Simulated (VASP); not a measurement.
# LiY (Imma) in VASP: single point with PBEsol

Aim: the single point of LiY with PBEsol.

Everything below comes from runs of VASP 6.6.1. Logs are shortened: lines on timing, memory, paths and dates and some standing lists are left out, and cuts for length are marked.

## 1. The cell of the first run

Symmetry: Imma, No. 74, orthorhombic system. Conventional cell: a = 6.663 Å, b = 9.423 Å, c = 6.663 Å, α = 90.00°, β = 90.00°, γ = 90.00°. Y (site symmetry 2/m) has 4 Y at 3.33 Å and 8 Li at 3.33 Å within 4.4 Å. Within 4.4 Å of Y (site symmetry 2/m) lie 6 Y at 3.33 Å and 6 Li at 3.33 Å. Within 4.4 Å of Li (site symmetry 2/m) lie 6 Y at 3.33 Å and 6 Li at 3.33 Å. Within 4.4 Å of Li (site symmetry 2/m) lie 8 Y at 3.33 Å and 4 Li at 3.33 Å.

## 2. Single point, PBEsol

INCAR

```
ALGO = Normal
EDIFF = 1E-6
ENCUT = 750
GGA = PS
GGA_COMPAT = F
ISIF = 2
ISMEAR = 0
LASPH = T
LCHARG = F
LREAL = F
LWAVE = F
NBANDS = 38
NELM = 120
PREC = Accurate
SIGMA = 0.05
```

KPOINTS

```
k-points
0
Gamma
  5 5 5
```

POSCAR

```
LiY
1.0
    0.0000000000      4.7113593526      4.7113593526
    4.7113593526      0.0000000000      4.7113593526
    4.7113593526      4.7113593526      0.0000000000
Y Li
4 4
Direct
    0.0000000000      0.0000000000      0.0000000000
    0.5000000000      0.0000000000      0.0000000000
    0.5000000000      0.5000000000      0.0000000000
    0.5000000000      0.5000000000      0.5000000000
    0.0000000000      0.0000000000      0.5000000000
    0.0000000000      0.5000000000      0.0000000000
    0.0000000000      0.5000000000      0.5000000000
    0.5000000000      0.0000000000      0.5000000000
```

Potentials or basis: VASP PAW PBE potentials, release 64 (Y_sv, Li_sv).

Command:

```sh
$ cat potpaw_PBE.64/Y_sv/POTCAR potpaw_PBE.64/Li_sv/POTCAR > POTCAR
$ mpirun -np 1 vasp_std > vasp.out
```

OUTCAR:

```text
EDIFF = 1E-6
   ENCUT = 750
   GGA = PS
   ISIF = 2
   ISMEAR = 0
   LASPH = T
   LREAL = F
   NELM = 120
   PREC = Accurate

 ion  position               nearest neighbor table
   1  0.000  0.000  0.000-   2 3.33   5 3.33   6 3.33   5 3.33   7 3.33   8 3.33   3 3.33   6 3.33
                             7 3.33   2 3.33   3 3.33   8 3.33
   2  0.500  0.000  0.000-   1 3.33   3 3.33   8 3.33   4 3.33   5 3.33   8 3.33   3 3.33   4 3.33
                             6 3.33   1 3.33   5 3.33   6 3.33
   3  0.500  0.500  0.000-   2 3.33   4 3.33   6 3.33   4 3.33   7 3.33   8 3.33   1 3.33   2 3.33
                             8 3.33   1 3.33   6 3.33   7 3.33
   4  0.500  0.500  0.500-   3 3.33   7 3.33   8 3.33   2 3.33   3 3.33   6 3.33   2 3.33   5 3.33
                             8 3.33   5 3.33   6 3.33   7 3.33
   5  0.000  0.000  0.500-   1 3.33   1 3.33   2 3.33   4 3.33   2 3.33   4 3.33
   6  0.000  0.500  0.000-   1 3.33   3 3.33   4 3.33   1 3.33   2 3.33   2 3.33   3 3.33   4 3.33

   7  0.000  0.500  0.500-   4 3.33   1 3.33   3 3.33   1 3.33   3 3.33   4 3.33
   8  0.500  0.000  0.500-   2 3.33   4 3.33   1 3.33   2 3.33   3 3.33   3 3.33   4 3.33   1 3.33

  LATTYP: Found a face centered cubic cell.
 ALAT       =     9.4227187052

  Lattice vectors:

 A1 = (   0.0000000000,   4.7113593526,   4.7113593526)
 A2 = (   4.7113593526,   0.0000000000,   4.7113593526)
 A3 = (   4.7113593526,   4.7113593526,   0.0000000000)

Analysis of symmetry for initial positions (statically):
=====================================================================
 Subroutine PRICEL returns:
 Original cell was already a primitive cell.

 Routine SETGRP: Setting up the symmetry group for a
 face centered cubic supercell.

 Subroutine GETGRP returns: Found  8 space group operations
 (whereof  4 operations were pure point group operations)
 out of a pool of 48 trial point group operations.

The static configuration has the point symmetry C_2h.
 The point group associated with its full space group is D_2h.

Analysis of symmetry for dynamics (positions and initial velocities):
=====================================================================
 Subroutine PRICEL returns:
 Original cell was already a primitive cell.

 Routine SETGRP: Setting up the symmetry group for a
 face centered cubic supercell.

 Subroutine GETGRP returns: Found  8 space group operations
 (whereof  4 operations were pure point group operations)
 out of a pool of 48 trial point group operations.

The dynamic configuration has the point symmetry C_2h.
 The point group associated with its full space group is D_2h.

 Subroutine INISYM returns: Found  8 space group operations
 (whereof  4 operations are pure point group operations),
 and found     1 'primitive' translations

----------------------------------------------------------------------------------------

                                     Primitive cell

  volume of cell :     209.1552

  direct lattice vectors                    reciprocal lattice vectors
     0.000000000  4.711359353  4.711359353    -0.106126483  0.106126483  0.106126483
     4.711359353  0.000000000  4.711359353     0.106126483 -0.106126483  0.106126483
     4.711359353  4.711359353  0.000000000     0.106126483  0.106126483 -0.106126483

  length of vectors
     6.662868294  6.662868294  6.662868294     0.183816461  0.183816461  0.183816461

  position of ions in fractional coordinates (direct lattice)
     0.000000000  0.000000000  0.000000000
     0.500000000  0.000000000  0.000000000
     0.500000000  0.500000000  0.000000000
     0.500000000  0.500000000  0.500000000
     0.000000000  0.000000000  0.500000000
     0.000000000  0.500000000  0.000000000
     0.000000000  0.500000000  0.500000000
     0.500000000  0.000000000  0.500000000

  ion indices of the primitive-cell ions
   primitive index   ion index
                 1           1
                 2           2
                 3           3
                 4           4
                 5           5
                 6           6
                 7           7
                 8           8

----------------------------------------------------------------------------------------

 KPOINTS: k-points

Automatic generation of k-mesh.
 Grid dimensions read from file:
 generate k-points for:    5    5    5

 Generating k-lattice:

  Cartesian coordinates                     Fractional coordinates (reciprocal lattice)
    -0.021225297  0.021225297  0.021225297     0.200000000  0.000000000  0.000000000
     0.021225297 -0.021225297  0.021225297     0.000000000  0.200000000  0.000000000
     0.021225297  0.021225297 -0.021225297     0.000000000  0.000000000  0.200000000

  Length of vectors
     0.036763292  0.036763292  0.036763292

  Shift w.r.t. Gamma in fractional coordinates (k-lattice)
     0.000000000  0.000000000  0.000000000

 Subroutine IBZKPT returns following result:
 ===========================================

 Found     27 irreducible k-points:

 Following reciprocal coordinates:
            Coordinates               Weight
  0.000000  0.000000  0.000000      1.000000
  0.200000  0.000000  0.000000      4.000000
  0.000000  0.200000  0.000000      4.000000
  0.400000  0.000000  0.000000      4.000000
  0.000000  0.400000  0.000000      4.000000
  0.200000  0.200000  0.000000      4.000000
[... 16 lines left out ...]
 -0.400000  0.200000 -0.400000      2.000000
 -0.400000  0.400000  0.200000      8.000000
 [... further k-points ...]
   k-points           NKPTS =     27   k-points in BZ     NKDIM =     27   number of bands    NBANDS=     38
   number of dos      NEDOS =    301   number of ions     NIONS =      8
   total plane-waves  NPLWV = 216000
   dimension x,y,z NGX =    60 NGY =   60 NGZ =   60
   dimension x,y,z NGXF=   120 NGYF=  120 NGZF=  120
   ions per type =               4   4
   NGX,Y,Z   is equivalent  to a cutoff of  14.97, 14.97, 14.97 a.u.
   NGXF,Y,Z  is equivalent  to a cutoff of  29.94, 29.94, 29.94 a.u.
 SYSTEM =  unknown system
   PREC   = accura    normal or accurate (medium, high low for compatibility)
   ISTART =      0    job   : 0-new  1-cont  2-samecut
   ICHARG =      2    charge: 1-file 2-atom 10-const
   ISPIN  =      1    spin polarized calculation?
   LNONCOLLINEAR =      F non collinear calculations
   LSORBIT =      F    spin-orbit coupling
   LASPH  =      T    aspherical Exc in radial PAW
   ENCUT  =  750.0 eV  55.12 Ry    7.42 a.u.  14.88 14.88 14.88*2*pi/ulx,y,z
   NELM   =    120;   NELMIN=  2; NELMDL= -5     # of ELM steps
   EDIFF  = 0.1E-05   stopping-criterion for ELM
   LREAL  =      F    real-space projection
   EDIFFG = 0.1E-04   stopping-criterion for IOM
   NSW    =      0    number of steps for IOM
   IBRION =     -1    ionic relax: 0-MD 1-quasi-New 2-CG
   NFREE  =      0    steps in history (QN), initial steepest desc. (CG)
   ISIF   =      2    stress and relaxation
   ISYM   =      2    0-nonsym 1-usesym 2-fastsym
   POTIM  = 0.5000    time-step for ionic-motion
   TEBEG  =    0.0;   TEEND  =   0.0 temperature during run
   PSTRESS=    0.0 pullay stress
   NELECT =      56.0000    total number of electrons
   NUPDOWN=      -1.0000    fix difference up-down
   EMIN   =  10.00;   EMAX   =-10.00  energy-range for DOS
   EFERMI =   0.00;   METHOD = LEGACY
   ISMEAR =     0;   SIGMA  =   0.05  broadening in eV -4-tet -1-fermi 0-gaus
   EFERMI_NEDOS =   21; number of points for ismear=-14 and -15
   IALGO  =     38    algorithm
   IMIX   =      4    mixing-type and parameters
     AMIX     =   0.40;   BMIX     =  1.00
     AMIX_MAG =   1.60;   BMIX_MAG =  1.00
  volume/ion in A,a.u.               =      26.14       176.43
  Fermi-wavevector in a.u.,A,eV,Ry     =   1.055151  1.993946 15.147959  1.113344
  Thomas-Fermi vector in A             =   2.190338
   LORBIT       =      0    0 simple, 1 ext, 2 COOP (PROOUT), +10 PAW based schemes
   GGA     = PS    functional components
   LHFCALC =     F    Hartree Fock is set to
   AEXX    =    0.0000 exact exchange contribution
   IVDW    =     0    specifies the selected vdW correction
   LEPSILON=     F    determine dielectric tensor
   LRPA    =     F    only Hartree local field effects (RPA)
 non-spin polarized calculation
 Gauss-broadening in eV      SIGMA  =   0.05
  energy-cutoff  :      750.00
  volume of cell :      209.16
 maximum number of plane-waves:      9773
   NGX = 29   NGY = 29   NGZ = 29

 number of electron      55.9999995 magnetization

 Free energy of the ion-electron system (eV)
  ---------------------------------------------------
  ext. energy  EPLUGINS =         0.00000000
  ---------------------------------------------------
  free energy    TOTEN  =       -33.35400072 eV

  energy without entropy =      -33.34130204  energy(sigma->0) =      -33.34765138

 E-fermi :   2.0408     XC(G=0):  -8.6196

 val. band max:        2.0374050372   @ k =   0.2000  -0.4000   0.4000
 cond. band min:       2.0431288725   @ k =   0.0000   0.4000   0.0000
 fundamental gap:      0.0057238353
 Fermi energy:         2.0408339251

 k-point     1 :       0.0000    0.0000    0.0000
  band No.  band energies     occupation
      1     -43.4390      2.00000
      2     -43.4366      2.00000
      3     -43.0513      2.00000
      4     -43.0511      2.00000
      5     -40.8846      2.00000
      6     -40.8761      2.00000
[... 30 lines left out ...]
     37       4.1159      0.00000
     38       4.1890      0.00000

 k-point     2 :       0.2000    0.0000    0.0000
  band No.  band energies     occupation
      1     -43.4390      2.00000
      2     -43.4366      2.00000
      3     -43.0512      2.00000
      4     -43.0511      2.00000
      5     -40.8833      2.00000
      6     -40.8763      2.00000
[... 30 lines left out ...]
     37       4.3749      0.00000
     38       4.7879      0.00000

 k-point     3 :       0.0000    0.2000    0.0000
  band No.  band energies     occupation
      1     -43.4388      2.00000
      2     -43.4368      2.00000
      3     -43.0512      2.00000
      4     -43.0511      2.00000
      5     -40.8831      2.00000
      6     -40.8763      2.00000
[... 30 lines left out ...]
     37       3.9984      0.00000
     38       4.4246      0.00000

 k-point     4 :       0.4000    0.0000    0.0000
  band No.  band energies     occupation
      1     -43.4390      2.00000
      2     -43.4366      2.00000
      3     -43.0512      2.00000
      4     -43.0511      2.00000
      5     -40.8809      2.00000
      6     -40.8767      2.00000
[... 30 lines left out ...]
     37       4.6874      0.00000
     38       5.0675      0.00000
[... 703 lines left out ...]
      4     -43.0511      2.00000
      5     -40.8775      2.00000
      6     -40.8770      2.00000
[... 30 lines left out ...]
     37       3.7944      0.00000
     38       4.1827      0.00000

 k-point    23 :      -0.4000    0.2000   -0.4000
  band No.  band energies     occupation
      1     -43.4387      2.00000
      2     -43.4368      2.00000
      3     -43.0512      2.00000
      4     -43.0511      2.00000
      5     -40.8774      2.00000
      6     -40.8770      2.00000
[... 30 lines left out ...]
     37       3.9244      0.00000
     38       4.1862      0.00000

 k-point    24 :      -0.4000    0.4000    0.2000
  band No.  band energies     occupation
      1     -43.4382      2.00000
      2     -43.4374      2.00000
      3     -43.0512      2.00000
      4     -43.0511      2.00000
      5     -40.8796      2.00000
      6     -40.8777      2.00000
[... 30 lines left out ...]
     37       4.3837      0.00000
     38       4.4612      0.00000

 [... further k-points ...]

------------------------ aborting loop because EDIFF is reached ----------------------------------------

  FORCE on cell =-STRESS in cart. coord.  units (eV):
  Direction    XX          YY          ZZ          XY          YZ          ZX
  --------------------------------------------------------------------------------------
  -------------------------------------------------------------------------------------
  Total       -0.3031951      0.1564110     -0.3031951      0.0000000     -0.0000000      0.8756135
  in kB       -2.3225448      1.1981445     -2.3225448      0.0000000     -0.0000000      6.7074023
  external PRESSURE =      -1.1489817 kB  Pullay stress =       0.0000000 kB

 VOLUME and BASIS-vectors are now :
 -----------------------------------------------------------------------------
  energy-cutoff  :      750.00
  volume of cell :      209.16
      direct lattice vectors                 reciprocal lattice vectors
     0.000000000  4.711359353  4.711359353    -0.106126483  0.106126483  0.106126483
     4.711359353  0.000000000  4.711359353     0.106126483 -0.106126483  0.106126483
     4.711359353  4.711359353  0.000000000     0.106126483  0.106126483 -0.106126483

 POSITION                                       TOTAL-FORCE (eV/Angst)
 -----------------------------------------------------------------------------------
      0.00000      0.00000      0.00000         0.000000     -0.000000     -0.000000
      0.00000      2.35568      2.35568         0.000000      0.000000      0.000000
      2.35568      2.35568      4.71136        -0.000000     -0.000000     -0.000000
      4.71136      4.71136      4.71136        -0.000000     -0.000000     -0.000000
      2.35568      2.35568      0.00000        -0.000000      0.000000     -0.000000
      2.35568      0.00000      2.35568        -0.000000     -0.000000     -0.000000
      4.71136      2.35568      2.35568        -0.000000     -0.000000     -0.000000
      2.35568      4.71136      2.35568        -0.000000     -0.000000     -0.000000
 -----------------------------------------------------------------------------------
    total drift:                               -0.000000     -0.000000      0.000000

  FREE ENERGIE OF THE ION-ELECTRON SYSTEM (eV)
  ---------------------------------------------------
  free  energy   TOTEN  =       -33.3540007242 eV

  energy  without entropy=      -33.3413020381  energy(sigma->0) =      -33.34765138
```

Wall time 4.6 min (1 thread of Intel Xeon Platinum 8488C (Sapphire Rapids), shared host); peak memory 0.69 GiB.

Results:

```
Free energy            : -33.3540 eV
Pressure               : -0.1 GPa
Band gap on the k mesh : zero (bands 28 and 29 overlap by 0.27 eV)
```

Levels at points of the mesh, in eV from the Fermi level:
```csv
k point,band 25,band 26,band 27,band 28,band 29,band 30,band 31,band 32
"(0.00, 0.00, 0.00)",-0.89,-0.85,-0.48,0.08,0.22,0.34,0.42,0.42
```

Caveat: the PAW data sets were made with another functional, which shifts forces and pressure a little.
